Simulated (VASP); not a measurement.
# BaGe (P-6m2) in VASP: further runs

Runs on BaGe. Level: PBE. Tasks: single point, relaxation of cell and atoms.

All numbers are computed with VASP 6.6.1; they aren't measurements. Logs are shortened: lines on timing, memory, paths and dates and some standing lists are left out, and cuts for length are marked.

### Step 1. The cell of the first run

Symmetry: P-6m2, No. 187, hexagonal system. The conventional cell has a = 4.098 Å, b = 4.098 Å, c = 4.991 Å, α = 90.00°, β = 90.00°, γ = 120.00°. Ba (site symmetry -6m2) has 6 Ge at 3.44 Å and 6 Ba at 4.10 Å within 4.5 Å. Within 4.5 Å of Ge (site symmetry -6m2) lie 6 Ba at 3.44 Å and 6 Ge at 4.10 Å.

The cell was generated, and may not be a known phase.

### Step 2. Single point, PBE

Input file INCAR:

```
SYSTEM = BaGe
PREC = Accurate
ENCUT = 520
EDIFF = 1E-6
ISMEAR = 0
SIGMA = 0.1
LREAL = .FALSE.
LASPH = .TRUE.
NELM = 100
ALGO = Normal
ISIF = 2
LWAVE = .FALSE.
LCHARG = .FALSE.
GGA = PE
NBANDS = 19
```

Input file KPOINTS:

```
regular mesh
0
G
  18 18 10
  0 0 0
```

Input file POSCAR:

```
BaGe
1.0
    4.0977297825      0.0000000000      0.0000000000
   -2.0488648912      3.5487380895      0.0000000000
    0.0000000000      0.0000000000      4.9907735969
Ba Ge
1 1
Direct
    0.0000000000      0.0000000000      0.0000000000
    0.3333333333      0.6666666667      0.5000000000
```

Potentials or basis: VASP PAW PBE potentials, release 64 (Ba_sv, Ge_d).

On the command line:

```bash
cat potpaw_PBE.64/Ba_sv/POTCAR potpaw_PBE.64/Ge_d/POTCAR > POTCAR
mpirun -np 1 vasp_std > vasp.out
```

OUTCAR:

```text
SYSTEM = BaGe
   PREC = Accurate
   ENCUT = 520
   EDIFF = 1E-6
   ISMEAR = 0
   LREAL = .FALSE.
   LASPH = .TRUE.
   NELM = 100
   ISIF = 2
   GGA = PE

 ion  position               nearest neighbor table
   1  0.000  0.000  0.000-   2 3.44   2 3.44   2 3.44   2 3.44   2 3.44   2 3.44
   2  0.333  0.667  0.500-   1 3.44   1 3.44   1 3.44   1 3.44   1 3.44   1 3.44

  LATTYP: Found a hexagonal cell.
 ALAT       =     4.0977297825
 C/A-ratio  =     1.2179362383

  Lattice vectors:

 A1 = (   4.0977297825,   0.0000000000,   0.0000000000)
 A2 = (  -2.0488648912,   3.5487380895,   0.0000000000)
 A3 = (   0.0000000000,   0.0000000000,   4.9907735969)

Analysis of symmetry for initial positions (statically):
=====================================================================
 Subroutine PRICEL returns:
 Original cell was already a primitive cell.

 Routine SETGRP: Setting up the symmetry group for a
 hexagonal supercell.

 Subroutine GETGRP returns: Found 12 space group operations
 (whereof 12 operations were pure point group operations)
 out of a pool of 24 trial point group operations.

The static configuration has the point symmetry D_3h.

Analysis of symmetry for dynamics (positions and initial velocities):
=====================================================================
 Subroutine PRICEL returns:
 Original cell was already a primitive cell.

 Routine SETGRP: Setting up the symmetry group for a
 hexagonal supercell.

 Subroutine GETGRP returns: Found 12 space group operations
 (whereof 12 operations were pure point group operations)
 out of a pool of 24 trial point group operations.

The dynamic configuration has the point symmetry D_3h.

 Subroutine INISYM returns: Found 12 space group operations
 (whereof 12 operations are pure point group operations),
 and found     1 'primitive' translations

----------------------------------------------------------------------------------------

                                     Primitive cell

  volume of cell :      72.5747

  direct lattice vectors                    reciprocal lattice vectors
     4.097729783  0.000000000  0.000000000     0.244037565  0.140895154  0.000000000
    -2.048864891  3.548738090  0.000000000     0.000000000  0.281790308  0.000000000
     0.000000000  0.000000000  4.990773597     0.000000000  0.000000000  0.200369738

  length of vectors
     4.097729783  4.097729782  4.990773597     0.281790308  0.281790308  0.200369738

  position of ions in fractional coordinates (direct lattice)
     0.000000000  0.000000000  0.000000000
     0.333333333  0.666666667  0.500000000

  ion indices of the primitive-cell ions
   primitive index   ion index
                 1           1
                 2           2

----------------------------------------------------------------------------------------

 KPOINTS: regular mesh

Automatic generation of k-mesh.
 Grid dimensions read from file:
 generate k-points for:   18   18   10

 Generating k-lattice:

  Cartesian coordinates                     Fractional coordinates (reciprocal lattice)
     0.013557643  0.007827509  0.000000000     0.055555556 -0.000000000  0.000000000
     0.000000000  0.015655017  0.000000000     0.000000000  0.055555556  0.000000000
     0.000000000  0.000000000  0.020036974     0.000000000  0.000000000  0.100000000

  Length of vectors
     0.015655017  0.015655017  0.020036974

  Shift w.r.t. Gamma in fractional coordinates (k-lattice)
     0.000000000  0.000000000  0.000000000

 Subroutine IBZKPT returns following result:
 ===========================================

 Found    222 irreducible k-points:

 Following reciprocal coordinates:
            Coordinates               Weight
  0.000000  0.000000  0.000000      1.000000
  0.055556  0.000000  0.000000      6.000000
  0.111111  0.000000  0.000000      6.000000
  0.166667  0.000000  0.000000      6.000000
  0.222222  0.000000  0.000000      6.000000
  0.277778  0.000000  0.000000      6.000000
[... 16 lines left out ...]
  0.333333  0.111111  0.000000     12.000000
  0.388889  0.111111  0.000000     12.000000
 [... further k-points ...]
   k-points           NKPTS =    222   k-points in BZ     NKDIM =    222   number of bands    NBANDS=     19
   number of dos      NEDOS =    301   number of ions     NIONS =      2
   total plane-waves  NPLWV =  36000
   dimension x,y,z NGX =    30 NGY =   30 NGZ =   40
   dimension x,y,z NGXF=    60 NGYF=   60 NGZF=   80
   ions per type =               1   1
   NGX,Y,Z   is equivalent  to a cutoff of  12.17, 12.17, 13.32 a.u.
   NGXF,Y,Z  is equivalent  to a cutoff of  24.34, 24.34, 26.65 a.u.
 SYSTEM =  BaGe
   PREC   = accura    normal or accurate (medium, high low for compatibility)
   ISTART =      0    job   : 0-new  1-cont  2-samecut
   ICHARG =      2    charge: 1-file 2-atom 10-const
   ISPIN  =      1    spin polarized calculation?
   LNONCOLLINEAR =      F non collinear calculations
   LSORBIT =      F    spin-orbit coupling
   LASPH  =      T    aspherical Exc in radial PAW
   ENCUT  =  520.0 eV  38.22 Ry    6.18 a.u.   7.62  7.62  9.28*2*pi/ulx,y,z
   NELM   =    100;   NELMIN=  2; NELMDL= -5     # of ELM steps
   EDIFF  = 0.1E-05   stopping-criterion for ELM
   LREAL  =      F    real-space projection
   EDIFFG = 0.1E-04   stopping-criterion for IOM
   NSW    =      0    number of steps for IOM
   IBRION =     -1    ionic relax: 0-MD 1-quasi-New 2-CG
   NFREE  =      0    steps in history (QN), initial steepest desc. (CG)
   ISIF   =      2    stress and relaxation
   ISYM   =      2    0-nonsym 1-usesym 2-fastsym
   POTIM  = 0.5000    time-step for ionic-motion
   TEBEG  =    0.0;   TEEND  =   0.0 temperature during run
   PSTRESS=    0.0 pullay stress
   NELECT =      24.0000    total number of electrons
   NUPDOWN=      -1.0000    fix difference up-down
   EMIN   =  10.00;   EMAX   =-10.00  energy-range for DOS
   EFERMI =   0.00;   METHOD = LEGACY
   ISMEAR =     0;   SIGMA  =   0.10  broadening in eV -4-tet -1-fermi 0-gaus
   EFERMI_NEDOS =   21; number of points for ismear=-14 and -15
   IALGO  =     38    algorithm
   IMIX   =      4    mixing-type and parameters
     AMIX     =   0.40;   BMIX     =  1.00
     AMIX_MAG =   1.60;   BMIX_MAG =  1.00
  volume/ion in A,a.u.               =      36.29       244.88
  Fermi-wavevector in a.u.,A,eV,Ry     =   1.132097  2.139353 17.437812  1.281643
  Thomas-Fermi vector in A             =   2.268797
   LORBIT       =      0    0 simple, 1 ext, 2 COOP (PROOUT), +10 PAW based schemes
   GGA     = PE    functional components
   LHFCALC =     F    Hartree Fock is set to
   AEXX    =    0.0000 exact exchange contribution
   IVDW    =     0    specifies the selected vdW correction
   LEPSILON=     F    determine dielectric tensor
   LRPA    =     F    only Hartree local field effects (RPA)
 non-spin polarized calculation
 Gauss-broadening in eV      SIGMA  =   0.10
  energy-cutoff  :      520.00
  volume of cell :       72.57
 maximum number of plane-waves:      2010
   NGX = 15   NGY = 15   NGZ = 19

 number of electron      23.9999986 magnetization

 Free energy of the ion-electron system (eV)
  ---------------------------------------------------
  ext. energy  EPLUGINS =         0.00000000
  ---------------------------------------------------
  free energy    TOTEN  =        -6.60954411 eV

  energy without entropy =       -6.60248296  energy(sigma->0) =       -6.60601353

 E-fermi :   2.6750     XC(G=0):  -8.8022

 val. band max:        2.6572602194   @ k =   0.1667   0.0556   0.2000
 cond. band min:       2.6750063525   @ k =   0.3333   0.2222   0.5000
 fundamental gap:      0.0177461331
 Fermi energy:         2.6750007446

 k-point     1 :       0.0000    0.0000    0.0000
  band No.  band energies     occupation
      1     -25.2377      2.00000
      2     -21.4521      2.00000
      3     -21.4521      2.00000
      4     -21.3257      2.00000
      5     -21.3257      2.00000
      6     -21.2762      2.00000
[... 11 lines left out ...]
     18       7.5131      0.00000
     19       7.5131      0.00000

 k-point     2 :       0.0556    0.0000    0.0000
  band No.  band energies     occupation
      1     -25.2352      2.00000
      2     -21.4521      2.00000
      3     -21.4520      2.00000
      4     -21.3258      2.00000
      5     -21.3257      2.00000
      6     -21.2762      2.00000
[... 11 lines left out ...]
     18       7.4752      0.00000
     19       7.5517      0.00000

 k-point     3 :       0.1111    0.0000    0.0000
  band No.  band energies     occupation
      1     -25.2281      2.00000
      2     -21.4520      2.00000
      3     -21.4516      2.00000
      4     -21.3260      2.00000
      5     -21.3258      2.00000
      6     -21.2760      2.00000
[... 11 lines left out ...]
     18       7.6030      0.00000
     19       7.6423      0.00000

 k-point     4 :       0.1667    0.0000    0.0000
  band No.  band energies     occupation
      1     -25.2171      2.00000
      2     -21.4520      2.00000
      3     -21.4511      2.00000
      4     -21.3263      2.00000
      5     -21.3258      2.00000
      6     -21.2758      2.00000
[... 11 lines left out ...]
     18       7.7198      0.00000
     19       8.1065      0.00000

 k-point     5 :       0.2222    0.0000    0.0000
  band No.  band energies     occupation
      1     -25.2035      2.00000
      2     -21.4520      2.00000
      3     -21.4505      2.00000
      4     -21.3266      2.00000
      5     -21.3259      2.00000
      6     -21.2756      2.00000
[... 11 lines left out ...]
     18       7.7173      0.00000
     19       8.3792      0.00000

 k-point     6 :       0.2778    0.0000    0.0000
  band No.  band energies     occupation
      1     -25.1890      2.00000
      2     -21.4519      2.00000
      3     -21.4499      2.00000
      4     -21.3270      2.00000
      5     -21.3260      2.00000
      6     -21.2753      2.00000
[... 11 lines left out ...]
     18       7.6204      0.00000
     19       8.3996      0.00000

 k-point     7 :       0.3333    0.0000    0.0000
  band No.  band energies     occupation
      1     -25.1753      2.00000
      2     -21.4519      2.00000
      3     -21.4492      2.00000
      4     -21.3273      2.00000
      5     -21.3260      2.00000
      6     -21.2751      2.00000
[... 11 lines left out ...]
     18       8.0155      0.00000
     19       8.3335      0.00000

 k-point     8 :       0.3889    0.0000    0.0000
  band No.  band energies     occupation
      1     -25.1641      2.00000
      2     -21.4518      2.00000
      3     -21.4487      2.00000
      4     -21.3276      2.00000
      5     -21.3261      2.00000
      6     -21.2749      2.00000
[... 256 lines left out ...]
 k-point    20 :       0.1667    0.1111    0.0000
  band No.  band energies     occupation
      1     -25.1982      2.00000
      2     -21.4519      2.00000
      3     -21.4504      2.00000
      4     -21.3267      2.00000
      5     -21.3260      2.00000
      6     -21.2755      2.00000
[... 11 lines left out ...]
     18       8.1644      0.00000
     19       8.8227      0.00000

 k-point    21 :       0.2222    0.1111    0.0000
  band No.  band energies     occupation
      1     -25.1846      2.00000
      2     -21.4517      2.00000
      3     -21.4498      2.00000
      4     -21.3270      2.00000
      5     -21.3261      2.00000
      6     -21.2752      2.00000
[... 11 lines left out ...]
     18       8.2859      0.00000
     19       8.9208      0.00000

 k-point    22 :       0.2778    0.1111    0.0000
  band No.  band energies     occupation
      1     -25.1717      2.00000
      2     -21.4516      2.00000
      3     -21.4493      2.00000
      4     -21.3273      2.00000
      5     -21.3262      2.00000
      6     -21.2750      2.00000
[... 11 lines left out ...]
     18       8.3974      0.00000
     19       8.8592      0.00000

 k-point    23 :       0.3333    0.1111    0.0000
  band No.  band energies     occupation
      1     -25.1611      2.00000
      2     -21.4515      2.00000
      3     -21.4489      2.00000
      4     -21.3276      2.00000
      5     -21.3262      2.00000
      6     -21.2748      2.00000
[... 11 lines left out ...]
     18       8.6742      0.00000
     19       9.0811      0.00000

 k-point    24 :       0.3889    0.1111    0.0000
  band No.  band energies     occupation
      1     -25.1542      2.00000
      2     -21.4515      2.00000
      3     -21.4486      2.00000
      4     -21.3277      2.00000
      5     -21.3263      2.00000
      6     -21.2747      2.00000
[... 11 lines left out ...]
     18       8.5011      0.00000
     19       9.6758      0.00000

 [... further k-points ...]

------------------------ aborting loop because EDIFF is reached ----------------------------------------

  FORCE on cell =-STRESS in cart. coord.  units (eV):
  Direction    XX          YY          ZZ          XY          YZ          ZX
  --------------------------------------------------------------------------------------
  -------------------------------------------------------------------------------------
  Total        0.1498958      0.1498958      0.1694573      0.0000000      0.0000000      0.0000000
  in kB        3.3091381      3.3091381      3.7409830      0.0000000      0.0000000      0.0000000
  external PRESSURE =       3.4530864 kB  Pullay stress =       0.0000000 kB

 VOLUME and BASIS-vectors are now :
 -----------------------------------------------------------------------------
  energy-cutoff  :      520.00
  volume of cell :       72.57
      direct lattice vectors                 reciprocal lattice vectors
     4.097729783  0.000000000  0.000000000     0.244037565  0.140895154  0.000000000
    -2.048864891  3.548738090  0.000000000     0.000000000  0.281790308  0.000000000
     0.000000000  0.000000000  4.990773597     0.000000000  0.000000000  0.200369738

 POSITION                                       TOTAL-FORCE (eV/Angst)
 -----------------------------------------------------------------------------------
      0.00000      0.00000      0.00000        -0.000000      0.000000      0.000000
     -0.00000      2.36583      2.49539         0.000000     -0.000000      0.000000
 -----------------------------------------------------------------------------------
    total drift:                                0.000000     -0.000000     -0.000000

  FREE ENERGIE OF THE ION-ELECTRON SYSTEM (eV)
  ---------------------------------------------------
  free  energy   TOTEN  =        -6.6095441130 eV

  energy  without entropy=       -6.6024829552  energy(sigma->0) =       -6.60601353
```

Run time: 1.8 min. Hardware: 1 thread of Intel Xeon 6975P-C (Granite Rapids), shared host; peak memory 0.43 GiB.

Results:

| Quantity | Value |
| --- | --- |
| Free energy | -6.6095 eV |
| Pressure | 0.3 GPa |
| Band gap on the k mesh | zero (bands 12 and 13 overlap by 2.46 eV) |

Levels at points of the mesh, in eV from the Fermi level:
```csv
k point,band 9,band 10,band 11,band 12,band 13,band 14,band 15,band 16
"(0.00, 0.00, 0.00)",-12.82,-8.13,0.05,0.37,1.24,1.24,3.97,4.45
"(0.50, 0.00, 0.00)",-12.95,-6.92,-2.15,-0.83,0.63,1.40,3.89,4.52
"(0.00, 0.00, 0.50)",-12.81,-7.24,-2.40,1.76,1.76,2.53,2.68,2.68
"(0.50, 0.00, 0.50)",-12.99,-7.15,-1.43,-1.03,0.36,1.91,4.04,4.38
```

Caveat: spin-orbit coupling is left out, which moves the levels of the heavy elements.

(Continued in part 2 of 2.)
